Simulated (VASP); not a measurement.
A convergence study with VASP on AgI (wurtzite): a few settings are varied, all else stays as given below, so the limit is that of these other settings.

```
CELL_PARAMETERS angstrom
      2.29500    -3.97506     0.00000
      2.29500     3.97506     0.00000
      0.00000     0.00000     7.51000
ATOMIC_POSITIONS crystal
  Ag 0.66667 0.33333 0.50000
  Ag 0.33333 0.66667 0.00000
  I  0.66667 0.33333 0.87500
  I  0.33333 0.66667 0.37500
```

Method: PBE GGA, VASP's PBE PAW potentials (set 64) (plane waves; VASP). The last row used: 550 eV cut-off, 12×12×8 Γ-centred mesh, second-order Methfessel-Paxton smearing of 0.40 eV, potentials Ag I.

Unless said otherwise, spin-orbit coupling is left out, though it shifts the bands of the heavy elements here. Gaps are read on the run's mesh, which can miss a band edge.

| setting | E (eV/atom) | pressure (GPa) | gap on the mesh (eV) | irreducible k-points |
|---|---|---|---|---|
| ISMEAR = -1, SIGMA = 0.01, 3×3×2 mesh | -2.3588 | 2.09 | 1.362 | 6 |
| ISMEAR = -1, SIGMA = 0.1, 3×3×2 mesh | -2.3588 | 2.09 | 1.362 | 6 |
| ISMEAR = 0, SIGMA = 0.01, 3×3×2 mesh | -2.3588 | 2.09 | 1.362 | 6 |
| ISMEAR = 0, SIGMA = 0.2, 3×3×2 mesh | -2.3588 | 2.09 | 1.362 | 6 |
| ISMEAR = 1, SIGMA = 0.05, 3×3×2 mesh | -2.3588 | 2.09 | 1.362 | 6 |
| ISMEAR = 1, SIGMA = 0.2, 3×3×2 mesh | -2.3586 | 2.09 | 1.363 | 6 |
| ISMEAR = 2, SIGMA = 0.05, 3×3×2 mesh | -2.3588 | 2.09 | 1.362 | 6 |
| ISMEAR = 2, SIGMA = 0.2, 3×3×2 mesh | -2.3586 | 2.09 | 1.363 | 6 |
| ISMEAR = -1, SIGMA = 0.01, 6×6×4 mesh | -2.3837 | 1.79 | 1.370 | 21 |
| ISMEAR = -1, SIGMA = 0.2, 6×6×4 mesh | -2.3833 | 1.79 | 1.370 | 21 |
| ISMEAR = 0, SIGMA = 0.01, 6×6×4 mesh | -2.3837 | 1.79 | 1.370 | 21 |
| ISMEAR = 0, SIGMA = 0.4, 6×6×4 mesh | -2.3836 | 1.79 | 1.370 | 21 |
| ISMEAR = 1, SIGMA = 0.05, 6×6×4 mesh | -2.3837 | 1.79 | 1.370 | 21 |
| ISMEAR = 1, SIGMA = 0.4, 6×6×4 mesh | -2.3838 | 1.75 | 1.371 | 21 |
| ISMEAR = 2, SIGMA = 0.05, 6×6×4 mesh | -2.3837 | 1.79 | 1.370 | 21 |
| ISMEAR = 2, SIGMA = 0.4, 6×6×4 mesh | [?] | 1.79 | 1.370 | 21 |
| ISMEAR = -1, SIGMA = 0.05, 12×12×8 mesh | -2.3840 | 1.78 | 1.370 | 95 |
| ISMEAR = -1, SIGMA = 0.2, 12×12×8 mesh | -2.3836 | 1.79 | 1.370 | 95 |
| ISMEAR = 0, SIGMA = 0.1, 12×12×8 mesh | -2.3840 | 1.78 | 1.370 | 95 |
| ISMEAR = 0, SIGMA = 0.4, 12×12×8 mesh | -2.3839 | 1.78 | 1.370 | 95 |
| ISMEAR = 1, SIGMA = 0.1, 12×12×8 mesh | -2.3840 | 1.78 | 1.370 | 95 |
| ISMEAR = 1, SIGMA = 0.4, 12×12×8 mesh | -2.3840 | 1.75 | 1.371 | 95 |
| ISMEAR = 2, SIGMA = 0.1, 12×12×8 mesh | -2.3839 | 1.78 | 1.370 | 95 |
| ISMEAR = 2, SIGMA = 0.4, 12×12×8 mesh | -2.3838 | 1.78 | 1.370 | 95 |

Problem. Complete the blanks.

Solution. 
- ISMEAR = 2, SIGMA = 0.4, 6×6×4 mesh, E (eV/atom): -2.3834

Left out are rungs that failed or repeat a setting and relaxations that didn't move; long series are thinned to 24 rows.

The compound is AgI in the wurtzite structure. The cell was not relaxed at this level.
